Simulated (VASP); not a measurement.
# Sc (P6_3/mmc) in VASP: a series of runs

Runs on Sc. Level: PBE. Tasks: single point.

Program: VASP 6.6.1. These are calculated values, not measurements. Logs are shortened: lines on timing, memory, paths and dates and some standing lists are left out, and cuts for length are marked.

### 1 The structure

It takes space group P6_3/mmc (No. 194, hexagonal). Conventional cell: a = 3.274 Å, b = 3.274 Å, c = 5.210 Å, α = 90.00°, β = 90.00°, γ = 120.00°. Sc (site symmetry -6m2) is surrounded by 12 Sc at 3.22 to 3.27 Å.

The cell was built by a generator and needn't be a form met in nature.

### 2 Single point, PBE

Contents of INCAR:

```
PREC = Accurate
ENCUT = 520
EDIFF = 1E-7
ISMEAR = -1
SIGMA = 0.1
LREAL = F
LASPH = T
NELM = 80
ALGO = Normal
ISIF = 2
LWAVE = F
LCHARG = T
GGA = PE
LELF = T
LVHAR = T
NBANDS = 18
```

Contents of KPOINTS:

```
regular mesh
0
Gamma
  12 12 6
```

Contents of POSCAR:

```
Sc
1.0
    3.2740000000      0.0000000000      0.0000000000
   -1.6370000000      2.8353671720      0.0000000000
    0.0000000000      0.0000000000      5.2100457831
Sc
2
Direct
    0.0000000000      0.0000000000      0.0000000000
    0.3333333333      0.6666666667      0.5000000000
```

Potentials or basis: VASP PAW PBE potentials, release 64 (Sc_sv).

Launch:

```console
> cat potpaw_PBE.64/Sc_sv/POTCAR > POTCAR
> mpirun -np 1 vasp_std > vasp.out
```

OUTCAR:

```text
PREC = Accurate
   ENCUT = 520
   EDIFF = 1E-7
   ISMEAR = -1
   LREAL = F
   LASPH = T
   NELM = 80
   ISIF = 2
   GGA = PE

 ion  position               nearest neighbor table
   1  0.000  0.000  0.000-   2 3.22   2 3.22   2 3.22   2 3.22   2 3.22   2 3.22
   2  0.333  0.667  0.500-   1 3.22   1 3.22   1 3.22   1 3.22   1 3.22   1 3.22

  LATTYP: Found a hexagonal cell.
 ALAT       =     3.2740000000
 C/A-ratio  =     1.5913395794

  Lattice vectors:

 A1 = (   3.2740000000,   0.0000000000,   0.0000000000)
 A2 = (  -1.6370000000,   2.8353671720,   0.0000000000)
 A3 = (   0.0000000000,   0.0000000000,   5.2100457831)

Analysis of symmetry for initial positions (statically):
=====================================================================
 Subroutine PRICEL returns:
 Original cell was already a primitive cell.

 Routine SETGRP: Setting up the symmetry group for a
 hexagonal supercell.

 Subroutine GETGRP returns: Found 24 space group operations
 (whereof 12 operations were pure point group operations)
 out of a pool of 24 trial point group operations.

The static configuration has the point symmetry D_3h.
 The point group associated with its full space group is D_6h.

Analysis of symmetry for dynamics (positions and initial velocities):
=====================================================================
 Subroutine PRICEL returns:
 Original cell was already a primitive cell.

 Routine SETGRP: Setting up the symmetry group for a
 hexagonal supercell.

 Subroutine GETGRP returns: Found 24 space group operations
 (whereof 12 operations were pure point group operations)
 out of a pool of 24 trial point group operations.

The dynamic configuration has the point symmetry D_3h.
 The point group associated with its full space group is D_6h.

 Subroutine INISYM returns: Found 24 space group operations
 (whereof 12 operations are pure point group operations),
 and found     1 'primitive' translations

----------------------------------------------------------------------------------------

                                     Primitive cell

  volume of cell :      48.3648

  direct lattice vectors                    reciprocal lattice vectors
     3.274000000  0.000000000  0.000000000     0.305436775  0.176344004  0.000000000
    -1.637000000  2.835367172  0.000000000     0.000000000  0.352688008  0.000000000
     0.000000000  0.000000000  5.210045783     0.000000000  0.000000000  0.191936893

  length of vectors
     3.274000000  3.274000000  5.210045783     0.352688008  0.352688008  0.191936893

  position of ions in fractional coordinates (direct lattice)
     0.000000000  0.000000000  0.000000000
     0.333333333  0.666666667  0.500000000

  ion indices of the primitive-cell ions
   primitive index   ion index
                 1           1
                 2           2

----------------------------------------------------------------------------------------

 KPOINTS: regular mesh

Automatic generation of k-mesh.
 Grid dimensions read from file:
 generate k-points for:   12   12    6

 Generating k-lattice:

  Cartesian coordinates                     Fractional coordinates (reciprocal lattice)
     0.025453065  0.014695334  0.000000000     0.083333333  0.000000000  0.000000000
     0.000000000  0.029390667  0.000000000     0.000000000  0.083333333  0.000000000
     0.000000000  0.000000000  0.031989482     0.000000000  0.000000000  0.166666667

  Length of vectors
     0.029390667  0.029390667  0.031989482

  Shift w.r.t. Gamma in fractional coordinates (k-lattice)
     0.000000000  0.000000000  0.000000000

 Subroutine IBZKPT returns following result:
 ===========================================

 Found     76 irreducible k-points:

 Following reciprocal coordinates:
            Coordinates               Weight
  0.000000  0.000000  0.000000      1.000000
  0.083333  0.000000  0.000000      6.000000
  0.166667  0.000000  0.000000      6.000000
  0.250000  0.000000  0.000000      6.000000
  0.333333  0.000000  0.000000      6.000000
  0.416667  0.000000  0.000000      6.000000
[... 16 lines left out ...]
  0.250000  0.000000  0.166667     12.000000
  0.333333  0.000000  0.166667     12.000000
 [... further k-points ...]
   k-points           NKPTS =     76   k-points in BZ     NKDIM =     76   number of bands    NBANDS=     18
   number of dos      NEDOS =    301   number of ions     NIONS =      2
   total plane-waves  NPLWV =  23040
   dimension x,y,z NGX =    24 NGY =   24 NGZ =   40
   dimension x,y,z NGXF=    48 NGYF=   48 NGZF=   80
   ions per type =               2
   NGX,Y,Z   is equivalent  to a cutoff of  12.19, 12.19, 12.76 a.u.
   NGXF,Y,Z  is equivalent  to a cutoff of  24.37, 24.37, 25.53 a.u.
 SYSTEM =  unknown system
   PREC   = accura    normal or accurate (medium, high low for compatibility)
   ISTART =      0    job   : 0-new  1-cont  2-samecut
   ICHARG =      2    charge: 1-file 2-atom 10-const
   ISPIN  =      1    spin polarized calculation?
   LNONCOLLINEAR =      F non collinear calculations
   LSORBIT =      F    spin-orbit coupling
   LASPH  =      T    aspherical Exc in radial PAW
   ENCUT  =  520.0 eV  38.22 Ry    6.18 a.u.   6.09  6.09  9.69*2*pi/ulx,y,z
   NELM   =     80;   NELMIN=  2; NELMDL= -5     # of ELM steps
   EDIFF  = 0.1E-06   stopping-criterion for ELM
   LREAL  =      F    real-space projection
   EDIFFG = 0.1E-05   stopping-criterion for IOM
   NSW    =      0    number of steps for IOM
   IBRION =     -1    ionic relax: 0-MD 1-quasi-New 2-CG
   NFREE  =      0    steps in history (QN), initial steepest desc. (CG)
   ISIF   =      2    stress and relaxation
   ISYM   =      2    0-nonsym 1-usesym 2-fastsym
   POTIM  = 0.5000    time-step for ionic-motion
   TEBEG  =    0.0;   TEEND  =   0.0 temperature during run
   PSTRESS=    0.0 pullay stress
   NELECT =      22.0000    total number of electrons
   NUPDOWN=      -1.0000    fix difference up-down
   EMIN   =  10.00;   EMAX   =-10.00  energy-range for DOS
   EFERMI =   0.00;   METHOD = LEGACY
   ISMEAR =    -1;   SIGMA  =   0.10  broadening in eV -4-tet -1-fermi 0-gaus
   EFERMI_NEDOS =   21; number of points for ismear=-14 and -15
   IALGO  =     38    algorithm
   IMIX   =      4    mixing-type and parameters
     AMIX     =   0.40;   BMIX     =  1.00
     AMIX_MAG =   1.60;   BMIX_MAG =  1.00
  volume/ion in A,a.u.               =      24.18       163.19
  Fermi-wavevector in a.u.,A,eV,Ry     =   1.259039  2.379239 21.567676  1.585179
  Thomas-Fermi vector in A             =   2.392619
   LORBIT       =      0    0 simple, 1 ext, 2 COOP (PROOUT), +10 PAW based schemes
   GGA     = PE    functional components
   LHFCALC =     F    Hartree Fock is set to
   AEXX    =    0.0000 exact exchange contribution
   IVDW    =     0    specifies the selected vdW correction
   LEPSILON=     F    determine dielectric tensor
   LRPA    =     F    only Hartree local field effects (RPA)
 non-spin polarized calculation
  energy-cutoff  :      520.00
  volume of cell :       48.36
 maximum number of plane-waves:      1329
   NGX = 13   NGY = 13   NGZ = 19

 number of electron      21.9999999 magnetization

 Free energy of the ion-electron system (eV)
  ---------------------------------------------------
  ext. energy  EPLUGINS =         0.00000000
  ---------------------------------------------------
  free energy    TOTEN  =       -12.55645396 eV

  energy without entropy =      -12.43111504  energy(sigma->0) =      -12.49378450

 E-fermi :   3.7977     XC(G=0):  -9.9540

 val. band max:        3.7911171535   @ k =   0.3333   0.2500   0.3333
 cond. band min:       3.7991013795   @ k =   0.3333   0.0833   0.1667
 fundamental gap:      0.0079842260
 Fermi energy:         3.7976792660

 k-point     1 :       0.0000    0.0000    0.0000
  band No.  band energies     occupation
      1     -45.5706      2.00000
      2     -45.4996      2.00000
      3     -24.4090      2.00000
      4     -24.0406      2.00000
      5     -24.0406      2.00000
      6     -23.9775      2.00000
[... 10 lines left out ...]
     17       6.2327      0.00000
     18       6.2327      0.00000

 k-point     2 :       0.0833    0.0000    0.0000
  band No.  band energies     occupation
      1     -45.5670      2.00000
      2     -45.4982      2.00000
      3     -24.3994      2.00000
      4     -24.0603      2.00000
      5     -24.0472      2.00000
      6     -23.9981      2.00000
[... 10 lines left out ...]
     17       6.1032      0.00000
     18       6.1376      0.00000

 k-point     3 :       0.1667    0.0000    0.0000
  band No.  band energies     occupation
      1     -45.5569      2.00000
      2     -45.4943      2.00000
      3     -24.3721      2.00000
      4     -24.1145      2.00000
      5     -24.0646      2.00000
      6     -24.0533      2.00000
[... 10 lines left out ...]
     17       6.0660      0.00000
     18       6.2607      0.00000

 k-point     4 :       0.2500    0.0000    0.0000
  band No.  band energies     occupation
      1     -45.5425      2.00000
      2     -45.4897      2.00000
      3     -24.3310      2.00000
      4     -24.1892      2.00000
      5     -24.1262      2.00000
      6     -24.0874      2.00000
[... 10 lines left out ...]
     17       6.4536      0.00000
     18       6.6972      0.00000

 k-point     5 :       0.3333    0.0000    0.0000
  band No.  band energies     occupation
      1     -45.5269      2.00000
      2     -45.4862      2.00000
      3     -24.2828      2.00000
      4     -24.2645      2.00000
      5     -24.1968      2.00000
      6     -24.1095      2.00000
[... 10 lines left out ...]
     17       6.9873      0.00000
     18       7.1928      0.00000

 k-point     6 :       0.4167    0.0000    0.0000
  band No.  band energies     occupation
      1     -45.5140      2.00000
      2     -45.4851      2.00000
      3     -24.3199      2.00000
      4     -24.2471      2.00000
      5     -24.2381      2.00000
      6     -24.1253      2.00000
[... 10 lines left out ...]
     17       7.6453      0.00000
     18       7.6603      0.00000

 k-point     7 :       0.5000    0.0000    0.0000
  band No.  band energies     occupation
      1     -45.5085      2.00000
      2     -45.4854      2.00000
      3     -24.3402      2.00000
      4     -24.2653      2.00000
      5     -24.2170      2.00000
      6     -24.1310      2.00000
[... 10 lines left out ...]
     17       7.8656      0.00000
     18       7.8814      0.00000

 k-point     8 :       0.0833    0.0833    0.0000
  band No.  band energies     occupation
      1     -45.5601      2.00000
      2     -45.4955      2.00000
      3     -24.3810      2.00000
      4     -24.0934      2.00000
      5     -24.0679      2.00000
      6     -24.0283      2.00000
[... 10 lines left out ...]
     17       6.0386      0.00000
     18       6.1952      0.00000
[... 229 lines left out ...]
     17       7.4246      0.00000
     18       7.6249      0.00000

 k-point    20 :       0.0000    0.0000    0.1667
  band No.  band energies     occupation
      1     -45.5659      2.00000
      2     -45.5044      2.00000
      3     -24.3802      2.00000
      4     -24.0364      2.00000
      5     -24.0364      2.00000
      6     -23.9961      2.00000
[... 10 lines left out ...]
     17       6.4286      0.00000
     18       6.4286      0.00000

 k-point    21 :       0.0833    0.0000    0.1667
  band No.  band energies     occupation
      1     -45.5624      2.00000
      2     -45.5028      2.00000
      3     -24.3724      2.00000
      4     -24.0553      2.00000
      5     -24.0427      2.00000
      6     -24.0180      2.00000
[... 10 lines left out ...]
     17       6.3698      0.00000
     18       6.3800      0.00000

 k-point    22 :       0.1667    0.0000    0.1667
  band No.  band energies     occupation
      1     -45.5527      2.00000
      2     -45.4985      2.00000
      3     -24.3509      2.00000
      4     -24.1069      2.00000
      5     -24.0729      2.00000
      6     -24.0595      2.00000
[... 10 lines left out ...]
     17       6.3465      0.00000
     18       6.3850      0.00000

 k-point    23 :       0.2500    0.0000    0.1667
  band No.  band energies     occupation
      1     -45.5389      2.00000
      2     -45.4932      2.00000
      3     -24.3236      2.00000
      4     -24.1747      2.00000
      5     -24.1430      2.00000
      6     -24.0816      2.00000
[... 10 lines left out ...]
     17       6.6001      0.00000
     18       6.6671      0.00000

 k-point    24 :       0.3333    0.0000    0.1667
  band No.  band energies     occupation
      1     -45.5242      2.00000
      2     -45.4889      2.00000
      3     -24.3159      2.00000
      4     -24.2306      2.00000
      5     -24.1978      2.00000
      6     -24.1030      2.00000
[... 10 lines left out ...]
     17       7.0190      0.00000
     18       7.1158      0.00000

 [... further k-points ...]

------------------------ aborting loop because EDIFF is reached ----------------------------------------

  FORCE on cell =-STRESS in cart. coord.  units (eV):
  Direction    XX          YY          ZZ          XY          YZ          ZX
  --------------------------------------------------------------------------------------
  -------------------------------------------------------------------------------------
  Total        0.5370358      0.5370358      0.1082232      0.0000000      0.0000000      0.0000000
  in kB       17.7903421     17.7903421      3.5851025      0.0000000      0.0000000      0.0000000
  external PRESSURE =      13.0552622 kB  Pullay stress =       0.0000000 kB

 VOLUME and BASIS-vectors are now :
 -----------------------------------------------------------------------------
  energy-cutoff  :      520.00
  volume of cell :       48.36
      direct lattice vectors                 reciprocal lattice vectors
     3.274000000  0.000000000  0.000000000     0.305436775  0.176344004  0.000000000
    -1.637000000  2.835367172  0.000000000     0.000000000  0.352688008  0.000000000
     0.000000000  0.000000000  5.210045783     0.000000000  0.000000000  0.191936893

 POSITION                                       TOTAL-FORCE (eV/Angst)
 -----------------------------------------------------------------------------------
      0.00000      0.00000      0.00000        -0.000000      0.000000      0.000000
     -0.00000      1.89024      2.60502         0.000000      0.000000      0.000000
 -----------------------------------------------------------------------------------
    total drift:                                0.000000     -0.000000     -0.000000

  FREE ENERGIE OF THE ION-ELECTRON SYSTEM (eV)
  ---------------------------------------------------
  free  energy   TOTEN  =       -12.5564539625 eV

  energy  without entropy=      -12.4311150381  energy(sigma->0) =      -12.49378450
```

It took 70 s on 1 thread of AMD EPYC 7R43 (Zen 3), shared host; peak memory 0.15 GiB.

Results:

```yaml
Free_energy: -12.5565 eV
Pressure: 1.3 GPa
Band_gap_on_the_k_mesh: none (metal or under the smearing width)
```

Levels at points of the mesh, in eV from the Fermi level:
```csv
k point,band 8,band 9,band 10,band 11,band 12,band 13,band 14,band 15
"(0.00, 0.00, 0.00)",-27.76,-5.17,-1.70,0.49,1.64,1.64,1.76,2.07
"(0.50, 0.00, 0.00)",-27.82,-1.60,-1.07,-0.73,-0.28,1.25,1.44,1.82
"(0.00, 0.00, 0.50)",-27.81,-3.65,-3.65,0.91,0.91,1.58,1.58,1.58
"(0.50, 0.00, 0.50)",-27.87,-1.50,-1.50,0.05,0.05,1.30,1.30,2.46
```

### 3 Single point, PBE

This run uses another cell than the first one, of 24.26 Å³/atom, 1.003 times its volume.

Contents of INCAR:

```
SYSTEM = Sc
ALGO = Normal
EDIFF = 1E-6
ENCUT = 520
GGA = PE
ISIF = 2
ISMEAR = -1
LASPH = .TRUE.
LCHARG = .FALSE.
LREAL = .FALSE.
LWAVE = .FALSE.
NBANDS = 18
NELM = 80
PREC = Accurate
SIGMA = 0.1
```

Contents of KPOINTS:

```
k-points
0
G
  12 12 6
  0 0 0
```

Edit POSCAR of step 2 so:

```diff
@@ -4,3 +4,3 @@
    -1.6370000000      2.8353671720      0.0000000000
-    0.0000000000      0.0000000000      5.2100457831
+    0.0000000000      0.0000000000      5.2260863644
 Sc
```

Potentials or basis: VASP PAW PBE potentials, release 64 (Sc_sv).

Launch:

```console
> cat potpaw_PBE.64/Sc_sv/POTCAR > POTCAR
> mpirun -np 1 vasp_std > vasp.out
```

Run time: 62 s. Hardware: 1 thread of AMD EPYC 7R43 (Zen 3), shared host; peak memory 0.16 GiB.

The run converged. Its results:

```yaml
Free_energy: -12.5567 eV
Pressure: 1.1 GPa
Band_gap_on_the_k_mesh: none (metal or under the smearing width)
```

Stress tensor (GPa, compression positive):
```
1.67 0.00 0.00
0.00 1.67 0.00
0.00 0.00 0.04
```

Levels at points of the mesh, in eV from the Fermi level:
```csv
k point,band 7,band 8,band 9,band 10,band 11,band 12,band 13,band 14,band 15,band 16
"(0.00, 0.00, 0.00)",-27.79,-27.77,-5.17,-1.70,0.46,1.63,1.63,1.74,2.06,2.06
"(0.50, 0.00, 0.00)",-27.88,-27.83,-1.60,-1.07,-0.73,-0.27,1.24,1.44,1.80,3.87
"(0.00, 0.00, 0.50)",-27.82,-27.82,-3.65,-3.65,0.89,0.89,1.58,1.58,1.58,1.58
"(0.50, 0.00, 0.50)",-27.88,-27.88,-1.50,-1.50,0.04,0.04,1.29,1.29,2.46,2.46
```
